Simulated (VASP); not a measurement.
# 1T-PtTe2 monolayer and its bilayer, part 2 of 9

What are the lattice, gap and band positions of 1T-PtTe2 monolayer, and what does a second sheet change?

VASP 6.6.1, plane waves and PAW; the level of theory is named at each step.

So far: The starting structure; Relaxing the monolayer.

## 2. Relaxing the monolayer (continued)

Level of this step: r2SCAN with rVV10; plane waves and PAW (Pt, Te) (VASP).

Parts of OUTCAR (step 2):

```text
ion  position               nearest neighbor table
   1  0.000  0.000  0.500-   2 2.66   3 2.66   2 2.66   3 2.66   3 2.66   2 2.66
   2  0.333  0.667  0.441-   1 2.66   1 2.66   1 2.66   3 3.49   3 3.49   3 3.49
   3  0.667  0.333  0.559-   1 2.66   1 2.66   1 2.66   2 3.49   2 3.49   2 3.49

  LATTYP: Found a hexagonal cell.
 ALAT       =     4.0200000000
 C/A-ratio  =     5.4726368159

 Subroutine GETGRP returns: Found 12 space group operations
 (whereof 12 operations were pure point group operations)

The static configuration has the point symmetry D_3d.

 Found     12 irreducible k-points:

   k-points           NKPTS =     12   k-points in BZ     NKDIM =     12   number of bands    NBANDS=     17

   dimension x,y,z NGX =    18 NGY =   18 NGZ =  108
   dimension x,y,z NGXF=    36 NGYF=   36 NGZF=  216

   ENCUT  =  350.0 eV  25.72 Ry    5.07 a.u.   6.13  6.13 33.56*2*pi/ulx,y,z

   NELECT =      22.0000    total number of electrons

 k-points in reciprocal lattice and weights: Automatic mesh
   0.00000000  0.00000000  0.00000000       0.012
   0.11111111  0.00000000  0.00000000       0.074
   0.22222222  0.00000000  0.00000000       0.074
   0.33333333  0.00000000  0.00000000       0.074
   0.44444444  0.00000000  0.00000000       0.074
   0.11111111  0.11111111  0.00000000       0.074
   0.22222222  0.11111111  0.00000000       0.148
   0.33333333  0.11111111  0.00000000       0.148
   0.44444444  0.11111111  0.00000000       0.074
   0.22222222  0.22222222  0.00000000       0.074
   0.33333333  0.22222222  0.00000000       0.148
   0.33333333  0.33333333  0.00000000       0.025

 dipolmoment           0.000000      0.000000     -0.000000 electrons x Angstroem

 average (electrostatic) potential at core
       1 -81.6204       2-101.2013       3-101.2013

 E-fermi :  -1.5209

 k-point     1 :       0.0000    0.0000    0.0000
  band No.  band energies     occupation
    ...
      7      -5.3636      2.00000
      8      -3.8598      2.00000
      9      -2.5274      2.00000
     10      -1.7049      2.00000
     11      -1.7049      2.00000
     12       0.8286      0.00000
     13       0.8286      0.00000
     14       2.6270      0.00000
     15       2.7899      0.00000
     16       3.3727      0.00000
    ...

 k-point     2 :       0.1111    0.0000    0.0000
  band No.  band energies     occupation
    ...
      7      -5.4264      2.00000
      8      -4.0882      2.00000
      9      -2.3353      2.00000
     10      -2.1519      2.00000
     11      -1.8329      2.00000
     12      -0.0254      0.00000
     13       0.6290      0.00000
     14       2.9291      0.00000
     15       3.1372      0.00000
     16       3.6539      0.00000
    ...

 k-point     3 :       0.2222    0.0000    0.0000
  band No.  band energies     occupation
    ...
      7      -5.5150      2.00000
      8      -4.5886      2.00000
      9      -2.9132      2.00000
     10      -2.3114      2.00000
     11      -2.1980      2.00000
     12      -0.8451      0.00000
     13       0.4268      0.00000
     14       2.7821      0.00000
     15       3.4871      0.00000
     16       3.6100      0.00000
    ...

  Total        0.0336493      0.0336493     -0.0556268      0.0000000     -0.0000000     -0.0000000
  in kB        0.1805887      0.1805887     -0.2985371      0.0000000     -0.0000000     -0.0000000
  external PRESSURE =       0.0208801 kB  Pullay stress =       0.0000000 kB

  energy-cutoff  :      350.00
  volume of cell :      298.54
      direct lattice vectors                 reciprocal lattice vectors
     3.958415329  0.000000000  0.000000000     0.252626346  0.145853889  0.000000000
    -1.979207665  3.428088234  0.000000000    -0.000000000  0.291707778  0.000000000
     0.000000000  0.000000000 22.000000000     0.000000000  0.000000000  0.045454545

 POSITION                                       TOTAL-FORCE (eV/Angst)
 -----------------------------------------------------------------------------------
      0.00000      0.00000     11.00000        -0.000000      0.000000      0.000000
     -0.00000      2.28539      9.59240         0.000000     -0.000000     -0.014117
      1.97921      1.14270     12.40760         0.000000      0.000000      0.014117
 -----------------------------------------------------------------------------------
    total drift:                               -0.000000     -0.000000      0.000000

  FREE ENERGIE OF THE ION-ELECTRON SYSTEM (eV)
  ---------------------------------------------------
  free  energy   TOTEN  =      -102.7867943703 eV

  energy  without entropy=     -102.7867943703  energy(sigma->0) =     -102.78679437

 reached required accuracy - stopping structural energy minimisation

 vacuum level on the upper side and lower side of the slab         3.250         3.250

 total charge
# of ion       s       p       d       tot
------------------------------------------
    1        0.675   0.682   8.027   9.385
    2        1.387   1.936   0.055   3.378
    3        1.387   1.936   0.055   3.378
--------------------------------------------------
tot          3.449   4.555   8.138  16.142

[... 3 further parts left out ...]
```

CONTCAR:

```
Te2Pt
   1.00000000000000
     3.9584153291085591    0.0000000000000000    0.0000000000000000
    -1.9792076645542795    3.4280882337249468    0.0000000000000000
     0.0000000000000000    0.0000000000000000   22.0000000000000000
  Pt              Te
     1     2
Direct
     0.0000000000000000    0.0000000000000000    0.5000000000000000
     0.3333333332999970    0.6666666667000030    0.4360182369295730
     0.6666666667000030    0.3333333332999970    0.5639817630704270
```

The gap is read on the k-mesh alone, so it is an upper bound where the band edges lie off the mesh. The PAW data sets were made with PBE, which is usual practice but a small mismatch for other functionals. The run keeps the 12 symmetry operations of its start, so it cannot find a distortion of lower symmetry.

Step by step:

| step | energy less that of the first step (eV) | largest force (eV/Å) | pressure (GPa) | volume (Å³) |
| --- | --- | --- | --- | --- |
| 1 | 0.0000 | 0.9534 | 0.65 | 307.90 |
| 2 | -0.0378 | 0.2788 | -0.37 | 313.35 |
| 3 | -0.0379 | 0.3130 | -0.32 | 313.06 |
| 4 | -0.0766 | 0.1695 | -0.17 | 306.18 |
| 5 | -0.0918 | 0.0251 | -0.01 | 299.10 |
| 6 | -0.0919 | 0.0141 | 0.00 | 298.54 |

| cell as run | before | after | change |
| --- | --- | --- | --- |
| a (Å) | 4.020 | 3.958 | -1.5 % |
| b (Å) | 4.020 | 3.958 | -1.5 % |

The atoms that moved most (Å, along periodic axes as changes of fractional coordinates times the final cell, across vacuum about the mean position):

| atom | dx | dy | dz | length |
| --- | --- | --- | --- | --- |
| Te2 | 0.000 | 0.000 | -0.108 | 0.108 |
| Te3 | 0.000 | 0.000 | 0.108 | 0.108 |

The relaxed structure:

```cif
data_structure
_symmetry_space_group_name_H-M 'P 1'
_symmetry_Int_Tables_number 1
_cell_length_a 3.9584
_cell_length_b 3.9584
_cell_length_c 22.0000
_cell_angle_alpha 90.000
_cell_angle_beta 90.000
_cell_angle_gamma 120.000
_cell_volume 298.54
loop_
_atom_site_label
_atom_site_type_symbol
_atom_site_fract_x
_atom_site_fract_y
_atom_site_fract_z
_atom_site_occupancy
Pt1 Pt 0.00000 0.00000 0.50000 1
Te2 Te 0.33333 0.66667 0.43602 1
Te3 Te 0.66667 0.33333 0.56398 1
```

Numbers from this step:

| Property | Result |
| --- | --- |
| electronic cycles | 76 |
| electrons | 22 |
| free energy (TOTEN) | -102.7868 eV |
| Fermi energy | -1.521 eV |
| metallic | no |
| dipole moment | 0, 0, 0 e·Å |
| gap on the k-mesh | 0.7915 eV |
| least direct gap on the k-mesh | 1.353 eV |

The run ended after 6 ionic steps, 0.092 eV below its first step, once forces and stress met EDIFFG = -0.015.

## 3. A second relaxation

The plane waves were chosen for the start cell, so the relaxation is repeated from its end.

INCAR

```
SYSTEM = Te2Pt
PREC = Normal
ENCUT = 350
EDIFF = 1E-06
NELM = 120
ISMEAR = 0
SIGMA = 0.03
LREAL = .FALSE.
ALGO = Normal
METAGGA = R2SCAN
LUSE_VDW = .TRUE.
IVDW_NL = 2
BPARAM = 11.95
CPARAM = 0.0093
LASPH = .TRUE.
NBANDS = 17
LORBIT = 11
LWAVE = .FALSE.
LCHARG = .FALSE.
KPAR = 4
IBRION = 2
NSW = 30
ISIF = 3
EDIFFG = -0.015
POTIM = 0.4
IDIPOL = 3
LDIPOL = .TRUE.
DIPOL = 0.5 0.5 0.5
LATTICE_CONSTRAINTS = .TRUE. .TRUE. .FALSE.
```

POSCAR

```
Te2Pt
1.0
    3.9584153291      0.0000000000      0.0000000000
   -1.9792076646      3.4280882337      0.0000000000
    0.0000000000      0.0000000000     22.0000000000
Pt Te
1 2
Direct
    0.0000000000      0.0000000000      0.5000000000
    0.3333333333      0.6666666667      0.4360182369
    0.6666666667      0.3333333333      0.5639817631
```

KPOINTS

```
Automatic mesh
0
Gamma
9 9 1
0 0 0
```

The projector-augmented-wave data sets are Pt and Te (PBE family, release 64).

Command:

```console
> mpirun -np 4 vasp_std
```

Log:

```text
[banner, memory and clock lines left out]
running    4 mpi-ranks, on    1 nodes
 distrk:  each k-point on    1 cores,    4 groups
 distr:  one band on    1 cores,    1 groups

 POSCAR found type information on POSCAR PtTe
 POSCAR found :  2 types and       3 ions
 [... a notice as in an earlier step ...]

 [... a notice as in an earlier step ...]

 LDA part: xc-table for (None), standard interpolation
 POSCAR, INCAR and KPOINTS ok, starting setup
 FFT: planning ... GRIDC
 FFT: planning ... GRID_SOFT
 FFT: planning ... GRID
 WAVECAR not read
 entering main loop
       N       E                     dE             d eps       ncg     rms          rms(c)
Total rVV10 correction in eV:      0.7623274    30.9244809
Total rVV10 correction in eV:      0.7623274    30.9244809
Total rVV10 correction in eV:      0.7623274    30.9244809
Total rVV10 correction in eV:      0.7623274    30.9244809
DAV:   1     0.399875398562E+02    0.39988E+02   -0.57682E+03   408   0.682E+02
DAV:   2    -0.958201500759E+02   -0.13581E+03   -0.13000E+03   609   0.143E+02
DAV:   3    -0.107925993099E+03   -0.12106E+02   -0.11987E+02   504   0.528E+01
DAV:   4    -0.108122222502E+03   -0.19623E+00   -0.19611E+00   621   0.775E+00
DAV:   5    -0.108124068411E+03   -0.18459E-02   -0.18459E-02   621   0.721E-01    0.119E+01
Total rVV10 correction in eV:      0.7568822    30.9276203
Total rVV10 correction in eV:      0.7568822    30.9276203
Total rVV10 correction in eV:      0.7568822    30.9276203
Total rVV10 correction in eV:      0.7568822    30.9276203
DAV:   6    -0.102947970810E+03    0.51761E+01   -0.51206E+00   478   0.200E+01    0.806E+00
Total rVV10 correction in eV:      0.7581959    30.9268788
Total rVV10 correction in eV:      0.7581959    30.9268788
Total rVV10 correction in eV:      0.7581959    30.9268788
Total rVV10 correction in eV:      0.7581959    30.9268788
DAV:   7    -0.102800930229E+03    0.14704E+00   -0.12356E+00   500   0.109E+01    0.365E+00
Total rVV10 correction in eV:      0.7594606    30.9263606
Total rVV10 correction in eV:      0.7594606    30.9263606
Total rVV10 correction in eV:      0.7594606    30.9263606
Total rVV10 correction in eV:      0.7594606    30.9263606
DAV:   8    -0.102795074655E+03    0.58556E-02   -0.88378E-02   514   0.229E+00    0.121E+00
Total rVV10 correction in eV:      0.7606633    30.9258476
Total rVV10 correction in eV:      0.7606633    30.9258476
Total rVV10 correction in eV:      0.7606633    30.9258476
Total rVV10 correction in eV:      0.7606633    30.9258476
DAV:   9    -0.102781029438E+03    0.14045E-01   -0.72294E-02   494   0.243E+00    0.283E-01
Total rVV10 correction in eV:      0.7617663    30.9256961
Total rVV10 correction in eV:      0.7617663    30.9256961
Total rVV10 correction in eV:      0.7617663    30.9256961
Total rVV10 correction in eV:      0.7617663    30.9256961
DAV:  10    -0.102783252913E+03   -0.22235E-02   -0.75387E-03   493   0.523E-01    0.332E-01
Total rVV10 correction in eV:      0.7622667    30.9255374
Total rVV10 correction in eV:      0.7622667    30.9255374
Total rVV10 correction in eV:      0.7622667    30.9255374
Total rVV10 correction in eV:      0.7622667    30.9255374
DAV:  11    -0.102783595766E+03   -0.34285E-03   -0.21178E-04   549   0.914E-02    0.142E-01
Total rVV10 correction in eV:      0.7625301    30.9254012
Total rVV10 correction in eV:      0.7625301    30.9254012
Total rVV10 correction in eV:      0.7625301    30.9254012
Total rVV10 correction in eV:      0.7625301    30.9254012
DAV:  12    -0.102783601957E+03   -0.61902E-05   -0.66776E-04   450   0.231E-01    0.193E-02
Total rVV10 correction in eV:      0.7628120    30.9252755
Total rVV10 correction in eV:      0.7628120    30.9252755
Total rVV10 correction in eV:      0.7628120    30.9252755
Total rVV10 correction in eV:      0.7628120    30.9252755
DAV:  13    -0.102783707924E+03   -0.10597E-03   -0.70743E-05   466   0.514E-02    0.398E-02
Total rVV10 correction in eV:      0.7629988    30.9251226
Total rVV10 correction in eV:      0.7629988    30.9251226
Total rVV10 correction in eV:      0.7629988    30.9251226
Total rVV10 correction in eV:      0.7629988    30.9251226
DAV:  14    -0.102783829202E+03   -0.12128E-03   -0.19564E-05   458   0.263E-02    0.171E-02
Total rVV10 correction in eV:      0.7633919    30.9247985
Total rVV10 correction in eV:      0.7633919    30.9247985
Total rVV10 correction in eV:      0.7633919    30.9247985
Total rVV10 correction in eV:      0.7633919    30.9247985
DAV:  15    -0.102784079453E+03   -0.25025E-03   -0.95600E-05   475   0.492E-02    0.365E-02
Total rVV10 correction in eV:      0.7634255    30.9247128
Total rVV10 correction in eV:      0.7634255    30.9247128
Total rVV10 correction in eV:      0.7634255    30.9247128
Total rVV10 correction in eV:      0.7634255    30.9247128
DAV:  16    -0.102784144294E+03   -0.64840E-04   -0.70892E-06   531   0.191E-02    0.112E-02
Total rVV10 correction in eV:      0.7634373    30.9246215
Total rVV10 correction in eV:      0.7634373    30.9246215
Total rVV10 correction in eV:      0.7634373    30.9246215
Total rVV10 correction in eV:      0.7634373    30.9246215
DAV:  17    -0.102784209721E+03   -0.65427E-04   -0.57316E-06   430   0.111E-02    0.206E-03
Total rVV10 correction in eV:      0.7634394    30.9245576
Total rVV10 correction in eV:      0.7634394    30.9245576
Total rVV10 correction in eV:      0.7634394    30.9245576
Total rVV10 correction in eV:      0.7634394    30.9245576
DAV:  18    -0.102784243285E+03   -0.33565E-04   -0.37495E-06   465   0.103E-02    0.215E-03
Total rVV10 correction in eV:      0.7634215    30.9245054
Total rVV10 correction in eV:      0.7634215    30.9245054
Total rVV10 correction in eV:      0.7634215    30.9245054
Total rVV10 correction in eV:      0.7634215    30.9245054
DAV:  19    -0.102784258098E+03   -0.14813E-04   -0.23081E-06   431   0.785E-03    0.141E-03
Total rVV10 correction in eV:      0.7634120    30.9244915
Total rVV10 correction in eV:      0.7634120    30.9244915
Total rVV10 correction in eV:      0.7634120    30.9244915
Total rVV10 correction in eV:      0.7634120    30.9244915
DAV:  20    -0.102784261127E+03   -0.30287E-05   -0.26204E-07   442   0.399E-03    0.168E-03
Total rVV10 correction in eV:      0.7634090    30.9244837
Total rVV10 correction in eV:      0.7634090    30.9244837
Total rVV10 correction in eV:      0.7634090    30.9244837
Total rVV10 correction in eV:      0.7634090    30.9244837
DAV:  21    -0.102784261409E+03   -0.28265E-06   -0.11580E-07   384   0.299E-03
Total rVV10 correction in eV:      0.7634082    30.9244845
Total rVV10 correction in eV:      0.7634082    30.9244845
Total rVV10 correction in eV:      0.7634082    30.9244845
Total rVV10 correction in eV:      0.7634082    30.9244845
Total rVV10 correction in eV:      0.7634082    30.9244830
Total rVV10 correction in eV:      0.7634082    30.9244830
Total rVV10 correction in eV:      0.7634082    30.9244830
Total rVV10 correction in eV:      0.7634082    30.9244830
   1 F= -.10278426E+03 E0= -.10278426E+03  d E =-.102784E+03
 curvature:   0.00 expect dE= 0.000E+00 dE for cont linesearch  0.000E+00
 trial: gam= 0.00000 g(F)=  0.150E-04 g(S)=  0.262E-04 ort = 0.000E+00 (trialstep = 0.100E+01)
 search vector abs. value=  0.412E-04
 reached required accuracy - stopping structural energy minimisation
```

Elapsed: 57 s, on 4 MPI ranks of AMD EPYC 9R45, shared host; peak memory 1.3 GiB; 3.5 min of CPU time.

OUTCAR, selected parts (step 3):

```text
  LATTYP: Found a hexagonal cell.
 ALAT       =     3.9584153291
 C/A-ratio  =     5.5577796090

The static configuration has the point symmetry D_3d.

 Found     12 irreducible k-points:

   ENCUT  =  350.0 eV  25.72 Ry    5.07 a.u.   6.04  6.04 33.56*2*pi/ulx,y,z

   NELECT =      22.0000    total number of electrons

 dipolmoment           0.000000      0.000000      0.000000 electrons x Angstroem

 E-fermi :  -1.5198

 k-point     1 :       0.0000    0.0000    0.0000
  band No.  band energies     occupation
    ...
      7      -5.3630      2.00000
      8      -3.8592      2.00000
      9      -2.5269      2.00000
     10      -1.7043      2.00000
     11      -1.7043      2.00000
     12       0.8292      0.00000
     13       0.8292      0.00000
     14       2.6294      0.00000
     15       2.7916      0.00000
     16       3.3752      0.00000
    ...

 k-point     2 :       0.1111    0.0000    0.0000
  band No.  band energies     occupation
    ...
      7      -5.4257      2.00000
      8      -4.0877      2.00000
      9      -2.3349      2.00000
     10      -2.1514      2.00000
     11      -1.8323      2.00000
     12      -0.0248      0.00000
     13       0.6296      0.00000
     14       2.9318      0.00000
     15       3.1401      0.00000
     16       3.6533      0.00000
    ...

  Total        0.0319246      0.0319246     -0.0546026     -0.0000000      0.0000000      0.0000000
  in kB        0.1713324      0.1713324     -0.2930407     -0.0000000      0.0000000      0.0000000
  external PRESSURE =       0.0165414 kB  Pullay stress =       0.0000000 kB

  energy-cutoff  :      350.00
  volume of cell :      298.54
      direct lattice vectors                 reciprocal lattice vectors
     3.958415329  0.000000000  0.000000000     0.252626346  0.145853889  0.000000000
    -1.979207665  3.428088234  0.000000000     0.000000000  0.291707778  0.000000000
     0.000000000  0.000000000 22.000000000     0.000000000  0.000000000  0.045454545

 POSITION                                       TOTAL-FORCE (eV/Angst)
 -----------------------------------------------------------------------------------
      0.00000      0.00000     11.00000        -0.000000      0.000000      0.000000
     -0.00000      2.28539      9.59240        -0.000000     -0.000000     -0.013936
      1.97921      1.14270     12.40760         0.000000      0.000000      0.013936
 -----------------------------------------------------------------------------------
    total drift:                                0.000000      0.000000      0.000000

  FREE ENERGIE OF THE ION-ELECTRON SYSTEM (eV)
  ---------------------------------------------------
  free  energy   TOTEN  =      -102.7842614094 eV

  energy  without entropy=     -102.7842614094  energy(sigma->0) =     -102.78426141

 vacuum level on the upper side and lower side of the slab         3.242         3.242

 total charge
# of ion       s       p       d       tot
------------------------------------------
    1        0.675   0.683   8.027   9.384
    2        1.387   1.936   0.055   3.379
    3        1.387   1.936   0.055   3.379
--------------------------------------------------
tot          3.449   4.555   8.138  16.141

[... 4 parts as in an earlier step ...]

[... 7 further parts left out ...]
```

Little changed from the start: no atom moved by 0.005 Å and no cell edge by 0.1 %.

Numbers from this step:

```
electronic cycles   : 21
free energy (TOTEN) : -102.7843 eV
Fermi energy        : -1.520 eV
gap on the k-mesh   : 0.7914 eV
```

The start already met the threshold, so nothing moved.

(Part 2 of 9 ends here.)

[Lines on the potential files, build, host, timing and source positions are cut from VASP's logs without a mark.]

[Logs are printed without paths, hosts, clocks, repeated set-up lines and the standing remarks that a program may print on its own settings, such as how far it seeks lower states.]

[Hosts, paths, dates, database ids (printed as entryN), source tags and the programs' standing remarks are cut or masked in the printed files.]

[Runs that stopped without an error message from VASP are left out.]

[In band tables of VASP the shares of atoms and orbitals are scaled to a sum of 1 inside the atoms' spheres.]
